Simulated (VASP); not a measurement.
These are PBE GGA, VASP's PBE PAW potentials (set 64) (plane waves; VASP) values and carry that method's errors.

VASP ran on this input.

File KPOINTS:
```
kpoints
0
G
 1 1 1
0 0 0
```

**INCAR**
```
IBRION = 2
LASPH = .True.   ! aspherical one-centre terms
SYSTEM = MgZn35O36
SIGMA = 0.05
ALGO = Fast   ! Davidson, then RMM-DIIS
ENCUT = 400
ISMEAR = 0   ! Gaussian
ISIF = 2
EDIFFG = -0.03   ! ionic stop
ISYM = 0
LCHARG = .False.
LWAVE = .True.
NELECT = 640.0
NSW = 60
EDIFF = 1E-5   ! SCF stop (eV)
NELM = 100
GGA = PE
NELMIN = 4
PREC = Normal
LMAXMIX = 4   ! l cut-off of mixed one-centre charges
LREAL = Auto   ! projection in real space or not
```

POSCAR:
```
MgZn35O36
1
    4.9323206973    -8.5430314063     0.0000000000
    4.9323206973     8.5430314063     0.0000000000
    0.0000000000     0.0000000000    10.5847754337
Zn O Mg
35 36 1
Direct
  0.2222220000   0.1111110000   0.2500000000
  0.1111110000   0.2222220000   0.0000000000
  0.2222220000   0.1111110000   0.7500000000
  0.1111110000   0.2222220000   0.5000000000
  0.2222220000   0.4444440000   0.2500000000
  0.1111110000   0.5555560000   0.0000000000
  0.2222220000   0.4444440000   0.7500000000
  0.1111110000   0.5555560000   0.5000000000
  0.2222220000   0.7777780000   0.2500000000
  0.1111110000   0.8888890000   0.0000000000
  0.2222220000   0.7777780000   0.7500000000
  0.1111110000   0.8888890000   0.5000000000
  0.5555560000   0.1111110000   0.2500000000
  0.4444440000   0.2222220000   0.0000000000
  0.5555560000   0.1111110000   0.7500000000
  0.4444440000   0.2222220000   0.5000000000
  0.5555560000   0.4444440000   0.2500000000
  0.4444440000   0.5555560000   0.0000000000
  0.5555560000   0.4444440000   0.7500000000
  0.5555560000   0.7777780000   0.2500000000
  0.4444440000   0.8888890000   0.0000000000
  0.5555560000   0.7777780000   0.7500000000
  0.4444440000   0.8888890000   0.5000000000
  0.8888890000   0.1111110000   0.2500000000
  0.7777780000   0.2222220000   0.0000000000
  0.8888890000   0.1111110000   0.7500000000
  0.7777780000   0.2222220000   0.5000000000
  0.8888890000   0.4444440000   0.2500000000
  0.7777780000   0.5555560000   0.0000000000
  0.8888890000   0.4444440000   0.7500000000
  0.7777780000   0.5555560000   0.5000000000
  0.8888890000   0.7777780000   0.2500000000
  0.7777780000   0.8888890000   0.0000000000
  0.8888890000   0.7777780000   0.7500000000
  0.7777780000   0.8888890000   0.5000000000
  0.2222220000   0.1111110000   0.4410000000
  0.1111110000   0.2222220000   0.1910000000
  0.2222220000   0.1111110000   0.9410000000
  0.1111110000   0.2222220000   0.6910000000
  0.2230370000   0.4445880000   0.4365480000
  0.1111110000   0.5555560000   0.1910000000
  0.2222220000   0.4444440000   0.9410000000
  0.1111110000   0.5555560000   0.6910000000
  0.2222220000   0.7777780000   0.4410000000
  0.1111110000   0.8888890000   0.1910000000
  0.2222220000   0.7777780000   0.9410000000
  0.1111110000   0.8888890000   0.6910000000
  0.5555560000   0.1111110000   0.4410000000
  0.4444440000   0.2222220000   0.1910000000
  0.5555560000   0.1111110000   0.9410000000
  0.4444440000   0.2222220000   0.6910000000
  0.5520270000   0.4441260000   0.4382520000
  0.4444440000   0.5555560000   0.1910000000
  0.5555560000   0.4444440000   0.9410000000
  0.4470010000   0.5578400000   0.6929260000
  0.5553270000   0.7725700000   0.4416310000
  0.4444440000   0.8888890000   0.1910000000
  0.5555560000   0.7777780000   0.9410000000
  0.4444440000   0.8888890000   0.6910000000
  0.8888890000   0.1111110000   0.4410000000
  0.7777780000   0.2222220000   0.1910000000
  0.8888890000   0.1111110000   0.9410000000
  0.7777780000   0.2222220000   0.6910000000
  0.8888890000   0.4444440000   0.4410000000
  0.7777780000   0.5555560000   0.1910000000
  0.8888890000   0.4444440000   0.9410000000
  0.7777780000   0.5555560000   0.6910000000
  0.8888890000   0.7777780000   0.4410000000
  0.7777780000   0.8888890000   0.1910000000
  0.8888890000   0.7777780000   0.9410000000
  0.7777780000   0.8888890000   0.6910000000
  0.4398020000   0.5552580000   0.4992950000
```

POTCAR, in this order: Zn O Mg (PBE.64 set). Program: vasp_gam.

The resulting files:

OSZICAR:
```
       N       E                     dE             d eps       ncg     rms          rms(c)
DAV:   1     0.107165932712E+05    0.10717E+05   -0.24659E+05   768   0.231E+03
DAV:   2     0.239924401497E+04   -0.83173E+04   -0.79439E+04   768   0.668E+02
DAV:   3    -0.303877332993E+02   -0.24296E+04   -0.22513E+04   792   0.283E+02
DAV:   4    -0.367740936034E+03   -0.33735E+03   -0.33072E+03   840   0.115E+02
DAV:   5    -0.379945229643E+03   -0.12204E+02   -0.12109E+02   864   0.216E+01    0.604E+01
RMM:   6    -0.318911699017E+03    0.61034E+02   -0.22279E+02   768   0.221E+01    0.442E+01
RMM:   7    -0.320030967943E+03   -0.11193E+01   -0.31461E+01   768   0.120E+01    0.178E+01
RMM:   8    -0.319563778608E+03    0.46719E+00   -0.50481E+00   768   0.440E+00    0.118E+01
RMM:   9    -0.319560338951E+03    0.34397E-02   -0.18678E+00   768   0.349E+00    0.157E+00
RMM:  10    -0.319535763307E+03    0.24576E-01   -0.65953E-01   784   0.107E+00    0.711E-01
RMM:  11    -0.319544051495E+03   -0.82882E-02   -0.10581E-01   780   0.605E-01    0.276E-01
RMM:  12    -0.319550777722E+03   -0.67262E-02   -0.24403E-02   801   0.228E-01    0.259E-01
RMM:  13    -0.319549415751E+03    0.13620E-02   -0.11873E-02   769   0.131E-01    0.124E-01
RMM:  14    -0.319549638294E+03   -0.22254E-03   -0.33617E-03   802   0.782E-02    0.866E-02
RMM:  15    -0.319549655857E+03   -0.17563E-04   -0.72187E-04   777   0.305E-02    0.745E-02
RMM:  16    -0.319549620611E+03    0.35247E-04   -0.32341E-04   730   0.322E-02    0.174E-02
RMM:  17    -0.319549619395E+03    0.12153E-05   -0.31190E-05   533   0.108E-02
   1 F= -.31954962E+03 E0= -.31954962E+03  d E =-.319550E+03
       N       E                     dE             d eps       ncg     rms          rms(c)
DAV:   1    -0.319548153366E+03    0.14672E-02   -0.25052E+01   864   0.932E+00    0.105E+00
RMM:   2    -0.319617346471E+03   -0.69193E-01   -0.75225E-01   768   0.170E+00    0.692E-01
RMM:   3    -0.319621625863E+03   -0.42794E-02   -0.91476E-02   768   0.622E-01    0.350E-01
RMM:   4    -0.319621171940E+03    0.45392E-03   -0.11749E-02   799   0.229E-01    0.252E-01
RMM:   5    -0.319620750258E+03    0.42168E-03   -0.30263E-03   769   0.114E-01    0.929E-02
RMM:   6    -0.319620822622E+03   -0.72364E-04   -0.90422E-04   778   0.505E-02    0.575E-02
RMM:   7    -0.319620807564E+03    0.15057E-04   -0.23045E-04   727   0.255E-02    0.231E-02
RMM:   8    -0.319620814339E+03   -0.67743E-05   -0.55380E-05   562   0.107E-02
   2 F= -.31962081E+03 E0= -.31962081E+03  d E =-.711949E-01
       N       E                     dE             d eps       ncg     rms          rms(c)
DAV:   1    -0.319616009529E+03    0.47980E-02   -0.42129E+00   848   0.380E+00    0.424E-01
RMM:   2    -0.319627148556E+03   -0.11139E-01   -0.12146E-01   768   0.685E-01    0.280E-01
RMM:   3    -0.319627746829E+03   -0.59827E-03   -0.14385E-02   768   0.249E-01    0.140E-01
RMM:   4    -0.319627656947E+03    0.89883E-04   -0.17638E-03   790   0.902E-02    0.995E-02
RMM:   5    -0.319627589027E+03    0.67920E-04   -0.46923E-04   767   0.457E-02    0.354E-02
RMM:   6    -0.319627599515E+03   -0.10488E-04   -0.12438E-04   686   0.199E-02    0.217E-02
RMM:   7    -0.319627597304E+03    0.22110E-05   -0.30757E-05   513   0.103E-02
   3 F= -.31962760E+03 E0= -.31962760E+03  d E =-.779779E-01
       N       E                     dE             d eps       ncg     rms          rms(c)
DAV:   1    -0.319628283907E+03   -0.68439E-03   -0.31171E+00   832   0.337E+00    0.327E-01
RMM:   2    -0.319634272904E+03   -0.59890E-02   -0.66587E-02   768   0.535E-01    0.220E-01
RMM:   3    -0.319634585609E+03   -0.31271E-03   -0.78982E-03   768   0.191E-01    0.110E-01
RMM:   4    -0.319634528686E+03    0.56923E-04   -0.95175E-04   789   0.692E-02    0.744E-02
RMM:   5    -0.319634494229E+03    0.34457E-04   -0.26678E-04   766   0.355E-02    0.241E-02
RMM:   6    -0.319634499645E+03   -0.54162E-05   -0.71552E-05   639   0.158E-02
   4 F= -.31963450E+03 E0= -.31963450E+03  d E =-.690234E-02
       N       E                     dE             d eps       ncg     rms          rms(c)
DAV:   1    -0.319634000622E+03    0.49361E-03   -0.49682E-01   864   0.135E+00    0.134E-01
RMM:   2    -0.319634982750E+03   -0.98213E-03   -0.10891E-02   768   0.216E-01    0.905E-02
RMM:   3    -0.319635034411E+03   -0.51661E-04   -0.12862E-03   768   0.774E-02    0.455E-02
RMM:   4    -0.319635025630E+03    0.87812E-05   -0.15799E-04   732   0.283E-02    0.302E-02
RMM:   5    -0.319635020614E+03    0.50161E-05   -0.44520E-05   568   0.150E-02
   5 F= -.31963502E+03 E0= -.31963502E+03  d E =-.742331E-02
       N       E                     dE             d eps       ncg     rms          rms(c)
DAV:   1    -0.319635969450E+03   -0.94382E-03   -0.60356E-01   808   0.145E+00    0.114E-01
RMM:   2    -0.319636721660E+03   -0.75221E-03   -0.82418E-03   768   0.186E-01    0.716E-02
RMM:   3    -0.319636769519E+03   -0.47859E-04   -0.10104E-03   768   0.665E-02    0.371E-02
RMM:   4    -0.319636766136E+03    0.33828E-05   -0.11105E-04   722   0.242E-02    0.236E-02
RMM:   5    -0.319636763915E+03    0.22214E-05   -0.30936E-05   517   0.127E-02
   6 F= -.31963676E+03 E0= -.31963676E+03  d E =-.174330E-02
       N       E                     dE             d eps       ncg     rms          rms(c)
DAV:   1    -0.319636259737E+03    0.50640E-03   -0.89071E-01   808   0.176E+00    0.139E-01
RMM:   2    -0.319637370250E+03   -0.11105E-02   -0.12156E-02   768   0.225E-01    0.903E-02
RMM:   3    -0.319637441927E+03   -0.71677E-04   -0.14908E-03   768   0.806E-02    0.460E-02
RMM:   4    -0.319637436965E+03    0.49616E-05   -0.16112E-04   744   0.289E-02    0.312E-02
RMM:   5    -0.319637433431E+03    0.35346E-05   -0.46621E-05   576   0.149E-02
   7 F= -.31963743E+03 E0= -.31963743E+03  d E =-.241282E-02
       N       E                     dE             d eps       ncg     rms          rms(c)
DAV:   1    -0.319636670184E+03    0.76678E-03   -0.82586E-01   800   0.169E+00    0.151E-01
RMM:   2    -0.319638291256E+03   -0.16211E-02   -0.17589E-02   768   0.253E-01    0.793E-02
RMM:   3    -0.319638388460E+03   -0.97204E-04   -0.21272E-03   768   0.942E-02    0.434E-02
RMM:   4    -0.319638382392E+03    0.60679E-05   -0.21807E-04   730   0.320E-02    0.297E-02
RMM:   5    -0.319638375446E+03    0.69462E-05   -0.62136E-05   615   0.169E-02
   8 F= -.31963838E+03 E0= -.31963838E+03  d E =-.942015E-03
       N       E                     dE             d eps       ncg     rms          rms(c)
DAV:   1    -0.319637648411E+03    0.73398E-03   -0.39227E-01   816   0.116E+00    0.107E-01
RMM:   2    -0.319638418902E+03   -0.77049E-03   -0.83823E-03   768   0.175E-01    0.572E-02
RMM:   3    -0.319638466927E+03   -0.48025E-04   -0.10213E-03   766   0.652E-02    0.298E-02
RMM:   4    -0.319638465176E+03    0.17510E-05   -0.10660E-04   695   0.219E-02    0.209E-02
RMM:   5    -0.319638462325E+03    0.28505E-05   -0.30014E-05   517   0.115E-02
   9 F= -.31963846E+03 E0= -.31963846E+03  d E =-.102889E-02
```

File OUTCAR:
```
------------------------ aborting loop because EDIFF is reached ----------------------------------------
  FORCE on cell =-STRESS in cart. coord.  units (eV):
  Direction    XX          YY          ZZ          XY          YZ          ZX
  --------------------------------------------------------------------------------------
  Total       -2.2016997     -1.7211779     -4.2240427     -0.0210675     -0.0077138      0.0108005
  in kB       -3.9545195     -3.0914440     -7.5868924     -0.0378398     -0.0138550      0.0193990
  external PRESSURE =      -4.8776186 kB  Pullay stress =       0.0000000 kB
  volume of cell :      892.02
      direct lattice vectors                 reciprocal lattice vectors
     4.932320697 -8.543031406  0.000000000     0.101372159 -0.058527234  0.000000000
     4.932320697  8.543031406  0.000000000     0.101372159  0.058527234  0.000000000
     0.000000000  0.000000000 10.584775434     0.000000000  0.000000000  0.094475316
  FREE ENERGIE OF THE ION-ELECTRON SYSTEM (eV)
  ---------------------------------------------------
  free  energy   TOTEN  =      -319.6384623252 eV

  energy  without entropy=     -319.6384623252  energy(sigma->0) =     -319.63846233

 reached required accuracy - stopping structural energy minimisation
```
(Selected blocks of OUTCAR.)

CONTCAR:
```
MgZn35O36
   1.00000000000000
     4.9323206972999998   -8.5430314063000008    0.0000000000000000
     4.9323206972999998    8.5430314063000008    0.0000000000000000
     0.0000000000000000    0.0000000000000000   10.5847754337000008
  Zn              O               Mg
    35    36     1
Direct
     0.2221956974538996    0.1110486765271925    0.2507936523657882
     0.1110977636613426    0.2221828158554844    0.0006089346064344
     0.2222910432002923    0.1111584160862785    0.7505739118875286
     0.1107423858886931    0.2225968650138195    0.5002910255717103
     0.2214774309421025    0.4440890708119651    0.2512563605220200
     0.1110817371370528    0.5556156176902832    0.0005874327952135
     0.2232478366472689    0.4450537268870073    0.7507475091300526
     0.1104873154709415    0.5547619295796741    0.5003076365029666
     0.2221931508680036    0.7777637445169642    0.2507933490913641
     0.1110968676922000    0.8888574660144857    0.0007551452993061
     0.2223438029277063    0.7777888426762006    0.7505993481234484
     0.1110247767675147    0.8887494782904002    0.5008631235285014
     0.5555975034345076    0.1111402928608448    0.2506993817710484
     0.4444716237081829    0.2222429348070351    0.0007819457941779
     0.5554526350152779    0.1110667484619522    0.7506895702625526
     0.4448514867552952    0.2224449002154157    0.5004814951198443
     0.5557423904738273    0.4440824379520412    0.2513908277485037
     0.4445575267451348    0.5556785830968144    0.0014916344881056
     0.5549290872720382    0.4450909959336105    0.7505902264338502
     0.5558602188698044    0.7783198971163553    0.2514494268096311
     0.4445156178434336    0.8888312234679998    0.0008764508475521
     0.5550056498248974    0.7766325050447838    0.7505773352180870
     0.4451064016554626    0.8889811449216144    0.5005296036293541
     0.8888270916750123    0.1110830326486293    0.2507071698865456
     0.7777661124925502    0.2222328474930758    0.0008433108926766
     0.8890136431977796    0.1110841962121182    0.7506847486193982
     0.7777075731455327    0.2221623594554789    0.5010633372125514
     0.8888063060701760    0.4444556245909861    0.2506271088864544
     0.7777134634817200    0.5555174160018165    0.0008732259855735
     0.8888934148531953    0.4446162522670174    0.7506076243829503
     0.7767347067056121    0.5548235950417866    0.5003892233367065
     0.8889468387112507    0.7777340056224178    0.2508303449177575
     0.7776982305177000    0.8888479927118249    0.0008182611507688
     0.8888017062101110    0.7776942030827929    0.7505844858951642
     0.7769338201857763    0.8885532569670702    0.5006143355517265
     0.2221544741728881    0.1111723718506709    0.4402033869094769
     0.1110098216430431    0.2222239503533119    0.1902197236060658
     0.2222586659300269    0.1110345067538105    0.9399637734728861
     0.1114036345213243    0.2226018644544118    0.6899231522943213
     0.2242555213822209    0.4456008782348959    0.4409613346555450
     0.1110033088296408    0.5555100072041445    0.1902327819400807
     0.2224645436561707    0.4445634515284926    0.9400469109685151
     0.1112400827601479    0.5554752502771447    0.6899123261152905
     0.2223388200593209    0.7775688694479312    0.4401683340715230
     0.1110771993219603    0.8888209008592813    0.1902211174130675
     0.2223686917988189    0.7779198520970444    0.9400323289042859
     0.1111458708236036    0.8889005211855956    0.6902711393558935
     0.5556133212605895    0.1110107695089183    0.4400250086080087
     0.4445741583360437    0.2223233592270923    0.1903349717051757
     0.5555568618427955    0.1110402351514078    0.9401060631987961
     0.4446012966492709    0.2226346553094864    0.6899973771883727
     0.5539978841516336    0.4451898620026869    0.4410634072698696
     0.4443637498665600    0.5555498104791550    0.1913482483845080
     0.5554818403400329    0.4445279584947036    0.9398760215010497
     0.4442741432192247    0.5554947511376913    0.6866608572179450
     0.5542786161572080    0.7753772993802377    0.4411111640511863
     0.4446168062345001    0.8888388785696699    0.1905219931818231
     0.5555198592311671    0.7776912895960946    0.9398629581174190
     0.4446383708430016    0.8887770793120846    0.6899924748100745
     0.8884539206300288    0.1107561621387126    0.4400733560100255
     0.7777446964645832    0.2222130396614353    0.1902741565071981
     0.8887913092478543    0.1110507169412604    0.9400884714872439
     0.7778340615833045    0.2223157340369655    0.6902993807785924
     0.8884303105507366    0.4442543754078433    0.4400237216962961
     0.7774326778155600    0.5554133456860829    0.1903825183109742
     0.8887746829424454    0.4443807661829935    0.9399869760610912
     0.7773602040859954    0.5553455277135345    0.6899137775329088
     0.8886016147549866    0.7775164573860349    0.4401602560865039
     0.7775538894404220    0.8887626457876630    0.1904782271172792
     0.8888792122279668    0.7777618580752246    0.9400978118729097
     0.7775464403762993    0.8887907148034554    0.6901228502812901
     0.4441185793473234    0.5552111878395980    0.4993151370512705
```

OUTCAR:
```
 val. band max:        1.5875167510   @ k =   0.0000   0.0000   0.0000

 cond. band min:       4.2089887825   @ k =   0.0000   0.0000   0.0000


 Fermi energy:         1.8993598274

 k-point     1 :       0.0000    0.0000    0.0000
  band No.  band energies     occupation
      1     -16.8606      2.00000
      2     -16.5383      2.00000
      3     -16.5317      2.00000
      4     -16.4321      2.00000
      5     -16.4313      2.00000
      6     -16.4296      2.00000
      7     -16.4180      2.00000
      8     -16.4163      2.00000
      9     -16.3942      2.00000
     10     -16.2389      2.00000
     11     -16.2376      2.00000
     12     -16.2374      2.00000
     13     -16.2366      2.00000
     14     -16.2354      2.00000
     15     -16.2339      2.00000
     16     -16.2320      2.00000
     17     -16.2310      2.00000
     18     -16.2180      2.00000
     19     -16.2089      2.00000
     20     -16.2077      2.00000
     21     -16.1901      2.00000
     22     -16.1735      2.00000
     23     -16.0923      2.00000
     24     -16.0893      2.00000
     25     -16.0798      2.00000
     26     -16.0786      2.00000
     27     -16.0668      2.00000
     28     -16.0656      2.00000
     29     -16.0641      2.00000
     30     -16.0502      2.00000
     31     -16.0452      2.00000
     32     -16.0448      2.00000
     33     -16.0427      2.00000
     34     -15.9997      2.00000
     35     -15.9950      2.00000
     36     -15.9664      2.00000
     37      -4.9744      2.00000
     38      -4.9726      2.00000
     39      -4.9720      2.00000
     40      -4.9715      2.00000
     41      -4.9666      2.00000
     42      -4.9662      2.00000
     43      -4.9576      2.00000
     44      -4.9572      2.00000
     45      -4.9551      2.00000
     46      -4.9371      2.00000
     47      -4.9366      2.00000
     48      -4.9190      2.00000
     49      -4.8874      2.00000
     50      -4.8748      2.00000
     51      -4.8744      2.00000
...
```

At this cut-off the stress carries a Pulay error, which pulls relaxed volumes low. The cell is charged, with a uniform compensating background. The supercell is sampled at Γ alone, which is coarse: total energies, pressure and levels can be off, energies of defects by several tenths of an eV.

The cell is a supercell with a defect, built from ZnO (wurtzite): Mg_Zn, charge -2. Mg and Zn are both divalent, so the defect has no level of its own for the two extra electrons: they fill the host's conduction-band minimum at Γ. The "val. band max" in OUTCAR is this filled conduction level, so its distance to the "cond. band min" is not the band gap of ZnO, and the run doesn't show a stable -2 state of the defect. The run is not spin-polarised, so no state with unpaired spins was tried.
